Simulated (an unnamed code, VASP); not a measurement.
# ZrGeTe3 in two plane-wave programs, part 2 of 3

Wanted: the spread between two codes on one cell, functional and k mesh. The cell is generated by rule, not measured, and may not be a known phase. The cell is taken from a series of runs on this material, whose earlier steps may have relaxed, scaled, displaced or heated it; both programs get it as it stands.

VASP 6.6.1 and the unnamed code.

So far: The structure; VASP: relaxation of cell and atoms, PBEsol, pair 1.

## Step 3: unnamed code: relaxation of cell and atoms, PBEsol, pair 1

Level of this step: the unnamed code beside VASP: Kohn-Sham DFT, plane waves, PBEsol (unnamed code).

The unnamed code runs on its default PAW (the set named soft_2) files.

The same cell, functional, mesh and smearing now go to the unnamed code, which takes its cutoff from its data sets.

The input, input.yaml:

```yaml
crystal:
  lattice:
    - [5.4911310068, 0.0, 0.0]
    - [0.0, 5.4911310068, 0.0]
    - [0.0, 0.0, 5.4911310068]
  atoms:
    - { symbol: Zr, position: [0.0, 0.0, 0.0] }
    - { symbol: Ge, position: [0.5, 0.5, 0.5] }
    - { symbol: Te, position: [0.5, 0.0, 0.0] }
    - { symbol: Te, position: [0.0, 0.0, 0.5] }
    - { symbol: Te, position: [0.0, 0.5, 0.0] }
kpoints:
  mp_grid: { grid: [6, 6, 6] }
hamiltonian:
  xc: pbesol
scf:
  occupations: { method: gaussian, width: 0.1 }
output:
  forces: true
  stress: true
  eigenvalues: true
  write_density: true
  write_potential: true
  elf: true
  volumetric_format: npy
relax:
  adjacent_minimum: "off"
  f_tol: 0.005
  max_steps: 80
  cell: { stress_tol: 0.05 }
```

The run is started by

```
$ dft run input.yaml --threads 8 --pin off --max-ram 14336MiB --backend cpu --events-out ev --progress --plain --runs-dir out
```

Numbers of over 12 decimals in the logs are rounded to 6 here.

The log of the run:

```text
Engine: dft, aarch64-unknown-linux-gnu
Pseudopotentials: kind: paw
Pseudopotential: Zr, paw, valence charge 12, recommended cutoff 420 eV (normal), Zr.paw
Pseudopotential: Ge, paw, valence charge 14, recommended cutoff 420 eV (normal), Ge.paw
Pseudopotential: Te, paw, valence charge 16, recommended cutoff 420 eV (normal), Te.paw
Functional definition: PBEsol
  exchange = pbesol_x
  correlation = pbesol_c
Crystal: 5 atoms, lattice volume = 165.571 Å³
Basis set: ecut = 420 eV, 3239 PW (Γ), exchange–correlation on 80×80×80 points (8 copies of the dense FFT grid, shifted against one another)
Bands: 45, of which v1, the nominal top of the filled ones, is band 37 counted from 1 (36 counted from 0)
Symmetry: 48 space group operations
Space group: Pm-3m (ITA 221), of the structure as read, at distance tolerance 5.5e-5 Å
k-points: 20 of 216
Non-local potential: Zr, projectors of the file, l = 0: 3, l = 1: 2, l = 2: 2, l = 3: 2
Non-local potential: Ge, projectors of the file, l = 0: 2, l = 1: 2, l = 2: 3, l = 3: 1
Non-local potential: Te, projectors of the file, l = 0: 2, l = 1: 2, l = 2: 2, l = 3: 2
PAW form: soft (Blöchl's): semilocal exchange-correlation on the pseudo side does not see the compensation charge
PAW frozen core: Zr, regenerated for the run's functional, and the local potential with it (the file was generated under x = pbe(κ = 0.804, μ = 0.219515), c = pbe(β = 0.066725))
PAW frozen core: Ge, regenerated for the run's functional, and the local potential with it (the file was generated under x = pbe(κ = 0.804, μ = 0.219515), c = pbe(β = 0.066725))
PAW frozen core: Te, regenerated for the run's functional, and the local potential with it (the file was generated under x = pbe(κ = 0.804, μ = 0.219515), c = pbe(β = 0.066725))
PAW one-centre angular grid: Zr, 590 points (default); XC on 64 Gauss nodes
PAW one-centre angular grid: Ge, 590 points (default); XC on 64 Gauss nodes
PAW one-centre angular grid: Te, 590 points (default); XC on 64 Gauss nodes
Initial density: superposition of atomic densities (neutral atoms: chi_scale 0, normalization atom), corrected by the library's trained network
Initial wavefunctions: pseudopotential atomic-orbital guess
Functional: x = pbesol(κ = 0.804, μ = 0.123457), c = pbesol(β = 0.046)
SCF iter   1: F=—  HF=-29085.844676 eV  |F-HF|=—  |Δ(HF+E_count)|=         —  Δρ=2.35e-3  dr2=1.23e-2  ethr=1.77e-3  ⟨swp⟩=6.9  Hψ=3682  notcnv=0
preconditioner: auto → LDOS  [metal: Δε(μ)=0.019 eV  Ē_g=6.668 eV  σ=0.100 eV  W_gap=0.11  n_scr=32 (ndim 8)  ℏωp=14.7 eV  f_vac=0.017  D(μ)=6.56/eV (n_scr^D=56)  β→1.0]
SCF iter   2: F=—  HF=-29085.842514 eV  |F-HF|=—  |Δ(HF+E_count)|=   2.16e-3  Δρ=1.02e-3  dr2=2.07e-3  ethr=1.67e-5  ⟨swp⟩=2.0  Hψ=1814  notcnv=0
SCF iter   3: F=—  HF=-29085.842183 eV  |F-HF|=—  |Δ(HF+E_count)|=   3.31e-4  Δρ=4.41e-4  dr2=5.78e-4  ethr=2.80e-6  ⟨swp⟩=2.0  Hψ=1608  notcnv=0
SCF iter   4: F=—  HF=-29085.841970 eV  |F-HF|=—  |Δ(HF+E_count)|=   2.13e-4  Δρ=1.85e-4  dr2=5.85e-5  ethr=7.81e-7  ⟨swp⟩=2.0  Hψ=1154  notcnv=0
SCF iter   5: F=—  HF=-29085.841945 eV  |F-HF|=—  |Δ(HF+E_count)|=   2.52e-5  Δρ=6.10e-5  dr2=1.03e-5  ethr=7.91e-8  ⟨swp⟩=2.0  Hψ=1610  notcnv=0
SCF iter   6: F=—  HF=-29085.841945 eV  |F-HF|=—  |Δ(HF+E_count)|=   4.95e-7  Δρ=1.91e-5  dr2=9.85e-7  ethr=1.39e-8  ⟨swp⟩=2.0  Hψ=1186  notcnv=0
SCF iter   7: F=-29085.841944 eV  HF=-29085.841944 eV  |F-HF|=1.49e-8  |Δ(HF+E_count)|=   2.64e-7  Δρ=3.74e-6  dr2=3.84e-8  ethr=1.35e-10  ⟨swp⟩=12.3  Hψ=7221  notcnv=0
SCF 1 converged in 7 iterations: F = -29085.841944 eV  dr2 = 3.84e-8
  greatest PAW one-centre occupation: 0.998 electrons in one spin orbital (limit 2), on the Ge atom at site 1 (counted from 0), in its partial waves of l = 2
relax step   1: F+E_penalty+E_count = -29085.84194444 eV  Δ(F+E_penalty+E_count) = +0.000e0 eV  max|allowed force component| = 4.946e-29 eV/Å  Δτ_max = 0.0000 Å  P = +0.113 GPa  Ω = 165.571 Å³  (7 SCF iters, dr2 threshold 1.00e-7 eV, accepted)
[...]
relax step   2: F+E_penalty+E_count = -29085.84199825 eV  Δ(F+E_penalty+E_count) = -5.381e-5 eV  max|allowed force component| = 7.394e-29 eV/Å  Δτ_max = 0.0000 Å  P = -0.029 GPa  Ω = 166.040 Å³  energy of the carried Pulay correction = -6.862e-5 eV  (5 SCF iters, dr2 threshold 3.20e-8 eV, accepted)
[...]
relax step   3: F+E_penalty+E_count = -29085.84205753 eV  Δ(F+E_penalty+E_count) = -5.928e-5 eV  max|allowed force component| = 3.192e-29 eV/Å  Δτ_max = 0.0000 Å  P = -0.029 GPa  Ω = 166.040 Å³  stress off target by 2.88e-2 GPa  SCF on the basis re-selected at this cell (its energy is not comparable with the rows above)  (5 SCF iters)
basis re-selected at this cell: Δ(F+E_penalty+E_count) = -5.928e-5 eV, ΔP = +0.000 GPa vs the last step (what re-selecting the basis moved, of the pressure what is left beyond the Pulay correction that the steps carried, after the strain that the cell walked since its last selection, with what the two solves' SCF thresholds leave and, on support functions, any second-order correction that the steps lacked; it is no m [...]
SCF converged after 5 iterations
Free energy (F): -29085.842058 eV
Harris-Foulkes:  -29085.842058 eV  (|F-HF|=5.09e-11)
Internal energy: -29085.808614 eV  (E = F + TS)
E sigma→0 (E₀):  -29085.825336 eV
Entropy (-TS):   -0.033444 eV (-6.689 meV/atom)
Fermi energy:    7.782563 eV
--- Per-component energies (eV) ---
  E_band       = -1166.250100
  E_kinetic    = 983.451203
  E_local      = -7566.052346  (includes V_loc(G=0)·N_el)
  E_nonlocal   = -428.054046
  E_hartree    = 3966.551440
  E_xc         = -602.764097
  E_vxc        = -563.685718  (∫ρ·V_xc dr)
  E_paw        = -18627.696844  (= ΣΔE_a)
  E_vpaw       = -1525.011908  (= ΣTr[D̂ρ^β])
  E_aug_tail   = -0.000320  (compensation charges beyond the density's cutoff)
  E_ewald      = -6813.451706
  E_core_change = 2.208102  (= ΣΔE_core)
  E_smearing   = -0.033444  (= −TS)
  E_closure    = 0.000000  (closes the sum)
  Σ components = -29085.842058   (vs F -29085.842058, Δ=0.00e0)
--- Forces (eV/Å), atoms counted from 1 ---
  atom   1  Zr    -0.00000000     0.00000000    -0.00000000
  atom   2  Ge     0.00000000     0.00000000     0.00000000
  atom   3  Te     0.00000000     0.00000000     0.00000000
  atom   4  Te     0.00000000    -0.00000000     0.00000000
  atom   5  Te    -0.00000000     0.00000000    -0.00000000
  max |Σ_I F_I| component: 9.28e-29 eV/Å
--- Stress (GPa, compression-positive) ---
       -0.028779      -0.000000       0.000000
       -0.000000      -0.028779      -0.000000
        0.000000      -0.000000      -0.028779
  P = ⅓ Tr σ = -0.0288 GPa (-0.288 kbar)
--- Band table (eV; the first three rows and the last of 20) ---
  k-point 0: bands = [... 33 lower, 6.8123, 7.1686, 7.1686, 7.1686, 7.7334, 7.7334, 7.7334, 9.4456, ... 4 higher]
  k-point 1: bands = [... 33 lower, 6.5773, 6.6558, 7.1273, 7.1273, 7.7463, 8.3714, 8.3714, 8.7909, ... 4 higher]
  k-point 2: bands = [... 33 lower, 6.1196, 6.3858, 7.2818, 7.2818, 7.7728, 7.9632, 8.4837, 8.4837, ... 4 higher]
  k-point 19: bands = [... 33 lower, 4.3063, 8.3164, 8.3164, 8.3164, 8.4399, 8.4399, 8.4399, 10.9743, ... 4 higher]
--- Relaxed structure (2 steps of the walk, 2 accepted, 1 SCFs on fresh bases) ---
  F+E_penalty+E_count = -29085.84205753 eV   max|allowed force component| = 3.192e-29 eV/Å   (the final SCF, on the basis selected at the relaxed cell)
  cell:  # Å, volume = 166.0400 Å³
    - [5.496306, 0, 0]
    - [0, 5.496306, 0.0]
    - [0, 0.0, 5.496306]
  atoms:
    - { symbol: Zr, position: [0, 0, 0] }
    - { symbol: Ge, position: [0.500000, 0.500000, 0.500000] }
    - { symbol: Te, position: [0.500000, 0, 0] }
    - { symbol: Te, position: [0, 0, 0.500000] }
    - { symbol: Te, position: [0, 0.500000, 0] }
```

Elapsed: 4.4 s, on 8 threads of Arm Neoverse V2, shared host; peak memory 0.75 GiB.

In the SCF lines HF is the Harris–Foulkes energy and dr2 the Hartree energy of the density residual, in eV; the loop may stop once dr2 is under the threshold and the program's other checks hold. Hψ counts applications of the Hamiltonian.

## Step 4: Differences

Known differences besides the potentials themselves: the data sets hold 74 valence electrons in the unnamed code (on its default PAW (the set named soft_2) files) and 44 in VASP; the cutoff is 420 eV in the unnamed code and 500 eV in VASP; the unnamed code makes its cores anew for this functional, VASP keeps those of its PBE data sets; the unnamed code adds a Pulay correction to the stress that steers its cell, VASP none. Total energies have different zeros and are not compared.

The two programs side by side:

| quantity | unnamed code | VASP | difference |
| --- | --- | --- | --- |
| volume (Å³) | 166.04 | 166.01 | +0.02 % |
| edge a after relaxation, in the typed setting (Å) | 5.496 | 5.496 | +0.01 % |

## Step 5: VASP: relaxation of cell and atoms, PBEsol, pair 2

The relaxed volume is the usual yardstick between codes: in a stiff, nearly cubic crystal its relative difference is about their pressure difference at one cell divided by the bulk modulus. Its start cell is another than that of the pair before, and may be another structure of the material.

The input, INCAR:

```
SYSTEM = ZrGeTe3
PREC = Accurate
ENCUT = 500
EDIFF = 1E-07
NELM = 120
ISMEAR = 1
SIGMA = 0.15
LREAL = .FALSE.
ALGO = Normal
GGA = PS
NBANDS = 28
LASPH = .TRUE.
LORBIT = 11
LWAVE = .FALSE.
LCHARG = .FALSE.
ISIF = 3
IBRION = 2
NSW = 80
EDIFFG = -0.005
GGA_COMPAT = .FALSE.
NELMIN = 4
KPAR = 2
```

The input, POSCAR:

```
ZrGeTe3
1.0
    5.2924370000      0.0000000000      0.0000000000
    0.0000000000      5.2924370000      0.0000000000
    0.0000000000      0.0000000000      6.2352810000
Zr Ge Te
1 1 3
Direct
    0.0000000000      0.0000000000      0.9278241029
    0.5000000945      0.5000000945      0.3095060191
    0.5000000945      0.0000000000      0.1021528942
    0.0000000000      0.5000000945      0.1021528942
    0.0000000000      0.0000000000      0.5085985700
```

The input, KPOINTS:

```
Automatic mesh
0
Gamma
6 6 6
0 0 0
```

Potentials, in the order of the species: Zr_sv, Ge_d and Te (PBE family, release 64).

The run is started by

```
$ mpirun -np 2 vasp_std
```

The log of the run:

```text
[banner, memory and clock lines left out]
running    2 mpi-ranks, on    1 nodes
[...]
[... a notice as in an earlier step ...]

 LDA part: xc-table for (Slater+PW92), standard interpolation
 POSCAR, INCAR and KPOINTS ok, starting setup
[...]
entering main loop
       N       E                     dE             d eps       ncg     rms          rms(c)
DAV:   1     0.359272042541E+03    0.35927E+03   -0.18951E+04  2700   0.194E+03
DAV:   2     0.228877072525E+02   -0.33638E+03   -0.32745E+03  2536   0.547E+02
DAV:   3    -0.219927928607E+02   -0.44881E+02   -0.43985E+02  2800   0.133E+02
DAV:   4    -0.265355766680E+02   -0.45428E+01   -0.45288E+01  3804   0.355E+01
[...]
DAV:  15    -0.254396174954E+02   -0.19665E-05   -0.31679E-06  2180   0.735E-03    0.158E-03
DAV:  16    -0.254396176531E+02   -0.15772E-06   -0.12367E-07  2296   0.204E-03    0.803E-04
DAV:  17    -0.254396177045E+02   -0.51329E-07   -0.66696E-08  1748   0.128E-03
   1 F= -.25439618E+02 E0= -.25439660E+02  d E =-.254396E+02
[... from here on, the cycles between the ionic steps are left out ...]
   2 F= -.25439631E+02 E0= -.25439663E+02  d E =-.127976E-04
   3 F= -.25439641E+02 E0= -.25439678E+02  d E =-.233912E-04
   4 F= -.25439641E+02 E0= -.25439678E+02  d E =-.234490E-04
   5 F= -.25439645E+02 E0= -.25439680E+02  d E =-.382251E-05
   6 F= -.25439646E+02 E0= -.25439680E+02  d E =-.468451E-05
   7 F= -.25439648E+02 E0= -.25439683E+02  d E =-.221467E-05
   8 F= -.25439654E+02 E0= -.25439690E+02  d E =-.860316E-05
   9 F= -.25439663E+02 E0= -.25439700E+02  d E =-.176420E-04
  10 F= -.25439667E+02 E0= -.25439707E+02  d E =-.216338E-04
  11 F= -.25439668E+02 E0= -.25439707E+02  d E =-.224425E-04
  12 F= -.25439669E+02 E0= -.25439707E+02  d E =-.678311E-06
 trial-energy change:   -0.000001  1 .order   -0.000001   -0.000003    0.000001
 step:   0.8650(harm=  0.8650)  dis= 0.00024  next Energy=   -25.439669 (dE=-0.930E-06)
 reached required accuracy - stopping structural energy minimisation
```

From OUTCAR (step 5):

```text
  Total        0.0049531      0.0049531     -0.0098118      0.0000000      0.0000000      0.0000000
  in kB        0.0454491      0.0454491     -0.0900323      0.0000000      0.0000000      0.0000000
  external PRESSURE =       0.0002887 kB  Pullay stress =       0.0000000 kB

 POSITION                                       TOTAL-FORCE (eV/Angst)
 -----------------------------------------------------------------------------------
      0.00000      5.29453      5.77898         0.000000      0.000000     -0.002266
      2.64726      2.64726      1.93187         0.000000     -0.000000     -0.000826
      2.64726      0.00000      0.63670         0.000000      0.000000     -0.000002
      0.00000      2.64726      0.63670         0.000000      0.000000     -0.000002
      0.00000      0.00000      3.16345         0.000000      0.000000      0.003096
 -----------------------------------------------------------------------------------
    total drift:                               -0.000421     -0.000421      0.002137

  FREE ENERGIE OF THE ION-ELECTRON SYSTEM (eV)
  ---------------------------------------------------
  free  energy   TOTEN  =       -25.4396689588 eV

  energy  without entropy=      -25.4397829555  energy(sigma->0) =      -25.43970696

[... 1 part as in an earlier step ...]

[... 3 further parts left out ...]
[key lines of the parts left out:]
E-fermi :   4.4497
```

The run keeps the 8 symmetry operations of its start, so it cannot find a distortion of lower symmetry.

## Step 6: unnamed code: relaxation of cell and atoms, PBEsol, pair 2

The same cell, functional, mesh and smearing now go to the unnamed code, which takes its cutoff from its data sets.

The cell is taken from a series of runs on this material, whose earlier steps may have relaxed, scaled, displaced or heated it; both programs get it as it stands.

The input, input.yaml:

```yaml
crystal:
  lattice:
    - [5.292437062, 0.0, 0.0]
    - [0.0, 5.292437062, 0.0]
    - [0.0, 0.0, 6.2352811969]
  atoms:
    - { symbol: Zr, position: [0.0, 0.0, 0.9278240985] }
    - { symbol: Ge, position: [0.5, 0.5, 0.3095060452] }
    - { symbol: Te, position: [0.5, 0.0, 0.1021528934] }
    - { symbol: Te, position: [0.0, 0.5, 0.1021528934] }
    - { symbol: Te, position: [0.0, 0.0, 0.5085985435] }
kpoints:
  mp_grid: { grid: [6, 6, 6] }
hamiltonian:
  xc: pbesol
scf:
  occupations: { method: methfessel_paxton, width: 0.15 }
output:
  forces: true
  stress: true
  eigenvalues: true
relax:
  adjacent_minimum: "off"
  f_tol: 0.001
  max_steps: 60
  cell: { stress_tol: 0.01 }
```

The run is started by

```
$ dft run input.yaml --threads 8 --pin off --max-ram 14336MiB --backend cpu --events-out ev --progress --plain --runs-dir out
```

The log of the run:

```text
[...]
Crystal: 5 atoms, lattice volume = 174.650 Å³
Basis set: ecut = 420 eV, 3421 PW (Γ), exchange–correlation on 72×72×90 points (8 copies of the dense FFT grid, shifted against one another)
Bands: 45, of which v1, the nominal top of the filled ones, is band 37 counted from 1 (36 counted from 0)
Symmetry: 8 space group operations
[...]
k-points: 40 of 216 (time reversal used)
[...]
cell:  # Å, volume = 174.6495 Å³
    - [5.292437062, 0.0, 0.0]
    - [0.0, 5.292437062, 0.0]
    - [0.0, 0.0, 6.2352811969]
  atoms:
    - { symbol: Zr, position: [0.0, 0.0, 0.927824] }
    - { symbol: Ge, position: [0.500000, 0.500000, 0.3095060452] }
    - { symbol: Te, position: [0.500000, 0.0, 0.1021528934] }
    - { symbol: Te, position: [0.0, 0.500000, 0.1021528934] }
    - { symbol: Te, position: [0.0, 0.0, 0.5085985435] }
[key lines of the parts left out:]
SCF converged after 9 iterations
Free energy (F): -29087.524081 eV
Fermi energy:    7.206341 eV
P = ⅓ Tr σ = -0.0005 GPa (-0.005 kbar)
```

It took 10 s on 8 threads of Arm Neoverse V2, shared host; peak memory 0.76 GiB.

## Step 7: Differences

What differs besides the data sets and the points named for the pairs above, as far as they apply: the data sets hold 74 valence electrons in the unnamed code (on its default PAW (the set named soft_2) files) and 44 in VASP. Total energies have different zeros and are not compared.

Compared:

| quantity | unnamed code | VASP | difference |
| --- | --- | --- | --- |
| volume (Å³) | 174.65 | 174.61 | +0.02 % |
| edge a after relaxation, in the typed setting (Å) | 5.292 | 5.295 | -0.04 % |
| edge c after relaxation, in the typed setting (Å) | 6.235 | 6.229 | +0.10 % |

(Continued in part 3 of 3.)

[Lines on the potential files, build, host, timing and source positions are cut from VASP's logs without a mark.]

[Logs are printed without paths, hosts, clocks, repeated set-up lines and the standing remarks that a program may print on its own settings, such as how far it seeks lower states.]

[Hosts, paths, dates, database ids (printed as entryN), source tags and the programs' standing remarks are cut or masked in the printed files.]

[VASP runs that did not converge can be left out without a line of their own.]
